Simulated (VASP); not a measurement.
# Adsorption sites of N on Au(111), part 5 of 8

Where does N sit on Au(111), and how strongly does it bind?

VASP 6.6.1, plane waves and PAW; the level of theory is named at each step.

So far. Step 6 (Relaxing the atoms): Energy at zero smearing: -17.03458 eV. Step 7 (Relaxing the adsorbate, site ontop): The run ended after 24 ionic steps, 0.025 eV below its first step, once the forces on the free atoms met EDIFFG = -0.03.

### Step 8. Potential and states with the adsorbate, site ontop

Level of this step: PBEsol; plane waves and PAW (Au, N) (VASP).

A static run like the clean slab's shows how the vacuum level shifts, by charge transfer, by any dipole of the adsorbate and by the slab's own rearrangement.

File INCAR:

```
SYSTEM = Au12N
PREC = Normal
ENCUT = 440
EDIFF = 1E-06
NELM = 120
ISMEAR = 1
SIGMA = 0.15
LREAL = Auto
ALGO = Fast
GGA = PS
NBANDS = 84
LASPH = .TRUE.
LORBIT = 11
LWAVE = .FALSE.
LCHARG = .FALSE.
KPAR = 4
IDIPOL = 3
LDIPOL = .TRUE.
DIPOL = 0.5 0.5 0.518
LVHAR = .TRUE.
LVACPOTAV = .TRUE.
NEDOS = 1500
```

File POSCAR:

```
Au12N
1.0
    5.7719334496      0.0000000000      0.0000000000
    2.8859667248      4.9986409963      0.0000000000
    0.0000000000      0.0000000000     19.7127639270
Au N
12 1
Selective dynamics
Direct
    0.1666666700      0.1666666700      0.3804641500  F F F
    0.6666666700      0.1666666700      0.3804641500  F F F
    0.1666666700      0.6666666700      0.3804641500  F F F
    0.6666666700      0.6666666700      0.3804641500  F F F
    0.8339242769      0.3321514362      0.5022472377  T T T
    0.3333333300      0.3333333300      0.5011615030  T T T
    0.8339242769      0.8339242769      0.5022472377  T T T
    0.3321514362      0.8339242769      0.5022472377  T T T
    0.0000000000      0.0000000000      0.6249067995  T T T
    0.4999390996      0.0001218008      0.6215838021  T T T
    0.0001218008      0.4999390996      0.6215838021  T T T
    0.4999390996      0.4999390996      0.6215838021  T T T
    0.0000000000      0.0000000000      0.7189162684  T T T
```

File KPOINTS:

```
Automatic mesh
0
Gamma
6 6 1
0 0 0
```

PAW data sets: Au and N (PBE family, release 64).

Started as:

```sh
$ mpirun -np 4 vasp_std
```

The program printed:

```text
[... set-up lines as in an earlier step ...]
 entering main loop
       N       E                     dE             d eps       ncg     rms          rms(c)
DAV:   1     0.871491427267E+03    0.87149E+03   -0.56063E+04  1176   0.122E+03
DAV:   2     0.403378324205E+01   -0.86746E+03   -0.80644E+03  1392   0.271E+02
DAV:   3    -0.537682718329E+02   -0.57802E+02   -0.55350E+02  1348   0.642E+01
DAV:   4    -0.553968434088E+02   -0.16286E+01   -0.16171E+01  1344   0.112E+01
DAV:   5    -0.554525606656E+02   -0.55717E-01   -0.55651E-01  1476   0.202E+00    0.325E+01
RMM:   6    -0.664779354475E+02   -0.11025E+02   -0.23011E+01  1255   0.156E+01    0.307E+01
RMM:   7    -0.515688378307E+02    0.14909E+02   -0.20231E+01  1299   0.104E+01    0.222E+01
RMM:   8    -0.507694785116E+02    0.79936E+00   -0.76927E+00  1327   0.775E+00    0.166E+01
RMM:   9    -0.482399536928E+02    0.25295E+01   -0.27887E+00  1244   0.486E+00    0.780E+00
RMM:  10    -0.475277502403E+02    0.71220E+00   -0.75926E-01  1286   0.265E+00    0.349E+00
RMM:  11    -0.474736812885E+02    0.54069E-01   -0.24104E-01  1308   0.166E+00    0.209E+00
RMM:  12    -0.475055173840E+02   -0.31836E-01   -0.53487E-02  1293   0.630E-01    0.305E+00
RMM:  13    -0.474487110074E+02    0.56806E-01   -0.22679E-02  1303   0.447E-01    0.521E-01
RMM:  14    -0.474507797787E+02   -0.20688E-02   -0.31260E-03  1314   0.193E-01    0.373E-01
RMM:  15    -0.474503478773E+02    0.43190E-03   -0.10305E-03  1374   0.836E-02    0.120E-01
RMM:  16    -0.474504310851E+02   -0.83208E-04   -0.31862E-04  1412   0.421E-02    0.394E-02
RMM:  17    -0.474505330755E+02   -0.10199E-03   -0.75918E-05  1328   0.242E-02    0.235E-02
RMM:  18    -0.474506862765E+02   -0.15320E-03   -0.85757E-05  1380   0.217E-02    0.326E-02
RMM:  19    -0.474507658863E+02   -0.79610E-04   -0.44070E-05  1340   0.134E-02    0.328E-02
RMM:  20    -0.474508188624E+02   -0.52976E-04   -0.26714E-05  1336   0.100E-02    0.368E-03
RMM:  21    -0.474508321916E+02   -0.13329E-04   -0.63258E-06  1051   0.555E-03    0.637E-03
RMM:  22    -0.474508359252E+02   -0.37335E-05   -0.19656E-06   909   0.302E-03    0.275E-03
RMM:  23    -0.474508349770E+02    0.94816E-06   -0.69823E-07   765   0.174E-03
 [... a notice as in an earlier step ...]

   1 F= -.47450835E+02 E0= -.47450101E+02  d E =-.220120E-02
```

The job ended after 2.8 min (4 MPI ranks of Intel Xeon Platinum 8259CL at 2.50GHz (Skylake/Cascade Lake), shared host; peak memory 1.6 GiB).

From OUTCAR (step 8):

```text
   NELECT =     137.0000    total number of electrons

 dipolmoment           0.000000      0.000000      0.178876 electrons x Angstroem

 E-fermi :  -0.2565

 k-point     1 :       0.0000    0.0000    0.0000
  band No.  band energies     occupation
    ...
     63      -1.7626      2.00000
     64      -1.6942      2.00000
     65      -1.0628      2.00000
     66      -1.0627      2.00000
     67      -0.4648      2.06440
     68      -0.0530     -0.06645
     69       0.2745     -0.00001
     70       0.2745     -0.00001
     71       0.9811     -0.00000
     72       0.9960     -0.00000
    ...

  Total      -11.9426320    -11.9426320     -0.3201657      0.0000000      0.0000000      0.0000000
  in kB      -33.6426230    -33.6426230     -0.9019130      0.0000000      0.0000000      0.0000000
  external PRESSURE =     -22.7290530 kB  Pullay stress =       0.0000000 kB

 POSITION                                       TOTAL-FORCE (eV/Angst)
 -----------------------------------------------------------------------------------
      1.44298      0.83311      7.50000        -0.065311     -0.037707     -0.014240
      4.32895      0.83311      7.50000         0.065311     -0.037707     -0.014240
      2.88597      3.33243      7.50000        -0.000000      0.075414     -0.014240
      5.77193      3.33243      7.50000        -0.000000     -0.000000      0.116272
      5.77193      1.66031      9.90068        -0.000000     -0.012698     -0.013334
      2.88597      1.66621      9.87928        -0.000000     -0.000000      0.031896
      7.22003      4.16849      9.90068         0.010997      0.006349     -0.013334
      4.32383      4.16849      9.90068        -0.010997      0.006349     -0.013334
      0.00000      0.00000     12.31864        -0.000000     -0.000000     -0.017565
      2.88597      0.00061     12.25313        -0.000000     -0.000345     -0.011615
      1.44351      2.49902     12.25313        -0.000299      0.000173     -0.011615
      4.32842      2.49902     12.25313         0.000299      0.000173     -0.011615
      0.00000      0.00000     14.17183        -0.000000     -0.000000     -0.013034
 -----------------------------------------------------------------------------------
    total drift:                                0.000012      0.000007      0.269530

  FREE ENERGIE OF THE ION-ELECTRON SYSTEM (eV)
  ---------------------------------------------------
  free  energy   TOTEN  =       -47.4508349770 eV

  energy  without entropy=      -47.4486337799  energy(sigma->0) =      -47.45010124

 vacuum level on the upper side and lower side of the slab         6.137         5.016

[... 7 parts as in an earlier step ...]

[... 10 further parts left out ...]
```

Numbers from this step:

| Quantity | Value |
| --- | --- |
| electronic cycles | 23 |
| Fermi energy | -0.2565 eV |
| dipole moment | 0, 0, 0.1789 e·Å |
| vacuum levels | 6.137, 5.016 eV |
| work functions of the upper and lower face | 6.393, 5.272 eV |

Zero at the Fermi level. Table of planar average of the electrostatic potential by height:

| height (Å) | planar average of the electrostatic potential (eV) |
| --- | --- |
| 0 | 6.35 |
| 1 | 5.27 |
| 2 | 5.27 |
| 3 | 5.27 |
| 4 | 5.27 |
| 5 | 5.22 |
| 6 | 4.33 |
| 7 | -11.4 |
| 8 | -11.6 |
| 9 | -1.70 |
| 10 | -18.9 |
| 11 | 0.741 |
| 12 | -16.8 |
| 13 | -5.10 |
| 14 | 2.83 |
| 15 | 5.97 |
| 16 | 6.38 |
| 17 | 6.39 |
| 18 | 6.39 |
| 19 | 6.39 |

Density of states in the PAW spheres, an atom over height of the layer and energy from the Fermi level.

Ten even steps from '_' (0.00 states/eV) to '@' (2.72 states/eV), each cell a mean:
```
......++
__....**
____..--
..__..::
____..__
::....__
%%@@##__
@@%%##__
%%**++__
@@++@@__
**==**..
@@**##__
%%%%##__
**##**__
--++==..
====++..
--**++__
--**++__
..--::__
__....__
________
________
```
Columns: height of the layer (Å) from 7.5 to 14.2 (not evenly spaced); rows upwards: energy from the Fermi level (eV) from -7.9 to 0.5.

Force by atom:

| atom | x (eV/Å) | y (eV/Å) | z (eV/Å) | size |
| --- | --- | --- | --- | --- |
| Au1 | -0.065 | -0.038 | -0.014 | 0.077 |
| Au2 | 0.065 | -0.038 | -0.014 | 0.077 |
| Au3 | 0.000 | 0.075 | -0.014 | 0.077 |
| Au4 | 0.000 | 0.000 | 0.116 | 0.116 |
| Au5 | 0.000 | -0.013 | -0.013 | 0.018 |
| Au6 | 0.000 | 0.000 | 0.032 | 0.032 |
| Au7 | 0.011 | 0.006 | -0.013 | 0.018 |
| Au8 | -0.011 | 0.006 | -0.013 | 0.018 |
| Au9 | 0.000 | 0.000 | -0.018 | 0.018 |
| Au10 | 0.000 | 0.000 | -0.012 | 0.012 |
| Au11 | 0.000 | 0.000 | -0.012 | 0.012 |
| Au12 | 0.000 | 0.000 | -0.012 | 0.012 |
| N13 | 0.000 | 0.000 | -0.013 | 0.013 |

The map of layer states is cut here 0.5 eV above the Fermi level, so it leaves out the states above that.

At the end the adsorbate's closest contact with the slab is N-Au at 1.85 Å, nearly straight above the slab's atom, and its lowest atom lies 1.85 Å above the highest atom of the slab.

The vacuum level lies 6.39 eV above the Fermi level at the upper face; the two faces differ by 1.12 eV, the step that the slab's dipole of 0.179 e·Å makes.

VASP counts the dipole in electrons times Å, so a positive number points the physical dipole along −c.

The program found no field-free point at its default tolerance, but its printed level agrees with the flat part of the planar average.

On this mesh the fine structure of the density of states is sampling noise, and high empty states may be cut by the number of bands.

### Step 9. Relaxing the adsorbate, site bridge

File INCAR:

```
SYSTEM = Au12N
PREC = Normal
ENCUT = 440
EDIFF = 1E-05
NELM = 120
ISMEAR = 1
SIGMA = 0.15
LREAL = Auto
ALGO = Fast
GGA = PS
NBANDS = 84
LASPH = .TRUE.
LORBIT = 11
LWAVE = .FALSE.
LCHARG = .FALSE.
KPAR = 4
IBRION = 2
NSW = 50
ISIF = 2
EDIFFG = -0.03
POTIM = 0.4
MAXMIX = 40
IDIPOL = 3
LDIPOL = .TRUE.
DIPOL = 0.5 0.5 0.517
```

File POSCAR:

```
Au12N
1.0
    5.7719334496      0.0000000000      0.0000000000
    2.8859667248      4.9986409963      0.0000000000
    0.0000000000      0.0000000000     19.7127639270
Au N
12 1
Selective dynamics
Direct
    0.1666666700      0.1666666700      0.3804641500  F F F
    0.6666666700      0.1666666700      0.3804641500  F F F
    0.1666666700      0.6666666700      0.3804641500  F F F
    0.6666666700      0.6666666700      0.3804641500  F F F
    0.8333333300      0.3333333300      0.5022012800  T T T
    0.3333333300      0.3333333300      0.5022012800  T T T
    0.8333333300      0.8333333300      0.5022012800  T T T
    0.3333333300      0.8333333300      0.5022012800  T T T
    0.0000000000      0.0000000000      0.6236963700  T T T
    0.5000000000      0.0000000000      0.6236963700  T T T
    0.0000000000      0.5000000000      0.6236963700  T T T
    0.5000000000      0.5000000000      0.6236963700  T T T
    0.2500000000      0.0000000000      0.6947163400  T T T
```

KPOINTS is that of step 8.

Started as:

```sh
$ mpirun -np 4 vasp_std
```

The program printed:

```text
[... set-up lines as in an earlier step ...]
 entering main loop
       N       E                     dE             d eps       ncg     rms          rms(c)
DAV:   1     0.876301341074E+03    0.87630E+03   -0.56145E+04  2184   0.122E+03
DAV:   2     0.327173928883E+01   -0.87303E+03   -0.81201E+03  2532   0.273E+02
DAV:   3    -0.540494902859E+02   -0.57321E+02   -0.54845E+02  2504   0.642E+01
DAV:   4    -0.557250339235E+02   -0.16755E+01   -0.16626E+01  2512   0.115E+01
[...]
RMM:  19    -0.488319369259E+02   -0.14297E-04   -0.98880E-06  1283   0.733E-03    0.493E-03
RMM:  20    -0.488319508273E+02   -0.13901E-04   -0.82764E-06  1259   0.562E-03    0.268E-03
RMM:  21    -0.488319560368E+02   -0.52095E-05   -0.25443E-06   948   0.377E-03
   1 F= -.48831956E+02 E0= -.48831895E+02  d E =-.488320E+02
[... from here on, the cycles between the ionic steps are left out ...]
   2 F= -.48909511E+02 E0= -.48908627E+02  d E =-.775546E-01
   3 F= -.48982534E+02 E0= -.48980364E+02  d E =-.150578E+00
   5 F= -.49015342E+02 E0= -.49013661E+02  d E =-.328087E-01
   7 F= -.49096612E+02 E0= -.49095734E+02  d E =-.812699E-01
   9 F= -.48914015E+02 E0= -.48912337E+02  d E =0.101327E+00
  11 F= -.49253388E+02 E0= -.49252174E+02  d E =-.238046E+00
  13 F= -.49278121E+02 E0= -.49277212E+02  d E =-.144558E-01
  15 F= -.49326208E+02 E0= -.49325410E+02  d E =-.249853E-01
  17 F= -.49478608E+02 E0= -.49479160E+02  d E =-.177385E+00
  19 F= -.49503970E+02 E0= -.49505049E+02  d E =-.202747E+00
  21 F= -.49677052E+02 E0= -.49678742E+02  d E =-.173081E+00
  23 F= -.49707890E+02 E0= -.49709546E+02  d E =-.302762E-01
  25 F= -.49757127E+02 E0= -.49758537E+02  d E =-.795135E-01
[...]
hard stop encountered!  aborting job ...
[...]
|     The electronic self-consistency was not achieved in the given           |
[...]
soft stop encountered!  aborting job ...
  26 F= -.49772145E+02 E0= -.49773398E+02  d E =0.375909E-02
 deleting file STOPCAR
```

Run time: 40 min. Hardware: 4 MPI ranks; peak memory 2.2 GiB.

The steps of the relaxation (22 of 25):

| step | energy less that of the first step (eV) | largest force (eV/Å) |
| --- | --- | --- |
| 1 | 0.0000 | 0.8954 |
| 2 | -0.0776 | 0.7578 |
| 3 | -0.1506 | 0.5433 |
| 4 | -0.1792 | 0.4482 |
| 6 | -0.2027 | 0.7218 |
| 7 | -0.2647 | 0.9246 |
| 8 | -0.3882 | 1.2343 |
| 9 | -0.0821 | 2.8677 |
| 10 | -0.4124 | 1.2475 |
| 11 | -0.4214 | 1.4202 |
| 12 | -0.4317 | 1.1699 |
| 14 | -0.4693 | 1.2512 |
| 15 | -0.4943 | 1.1236 |
| 16 | -0.5597 | 1.0264 |
| 17 | -0.6467 | 1.3489 |
| 18 | -0.6308 | 2.5748 |
| 19 | -0.6720 | 1.7707 |
| 20 | -0.7442 | 1.3627 |
| 22 | -0.8457 | 0.7445 |
| 23 | -0.8759 | 0.5728 |
| 24 | -0.9232 | 0.3300 |
| 25 | -0.9252 | 0.3964 |

The atoms that moved most (Å):

| atom | dx | dy | dz | length |
| --- | --- | --- | --- | --- |
| N13 | 0.000 | 0.574 | -0.350 | 0.673 |
| Au9 | -0.072 | -0.204 | -0.004 | 0.216 |
| Au10 | 0.072 | -0.204 | -0.004 | 0.216 |
| Au12 | 0.000 | -0.114 | -0.143 | 0.183 |
| Au11 | 0.000 | -0.111 | 0.118 | 0.162 |
| Au8 | 0.000 | 0.010 | -0.069 | 0.070 |
| Au7 | 0.000 | -0.011 | -0.014 | 0.017 |
| Au5 | 0.001 | 0.000 | -0.007 | 0.008 |

The relaxed structure:

```
Au N
1.0
     5.77193    0.00000    0.00000
     2.88597    4.99864    0.00000
     0.00000    0.00000   19.71276
Au N
12 1
Direct
  0.16667 0.16667 0.38046
  0.66667 0.16667 0.38046
  0.16667 0.66667 0.38046
  0.66667 0.66667 0.38046
  0.83355 0.33335 0.50182
  0.33310 0.33335 0.50182
  0.83442 0.83116 0.50151
  0.33238 0.83524 0.49869
  0.00787 0.95921 0.62348
  0.53292 0.95921 0.62348
  0.01107 0.47785 0.62968
  0.51136 0.47728 0.61643
  0.19255 0.11490 0.67696
```

The stop cut the electronic loop of the last step short, so that step is set aside; the step before it may be unsound too where the loop had begun to diverge.

The run met its time limit with a largest force of 0.40 eV/Å at its last finished step, so it is continued.

(Continued in part 6 of 8.)

[Lines on the potential files, build, host, timing and source positions are cut from VASP's logs without a mark.]

[Logs are printed without paths, hosts, clocks, repeated set-up lines and the standing remarks that a program may print on its own settings, such as how far it seeks lower states.]

[Hosts, paths, dates, database ids (printed as entryN), source tags and the programs' standing remarks are cut or masked in the printed files.]

[Runs that stopped without an error message from VASP are left out.]

[In band tables of VASP the shares of atoms and orbitals are scaled to a sum of 1 inside the atoms' spheres.]
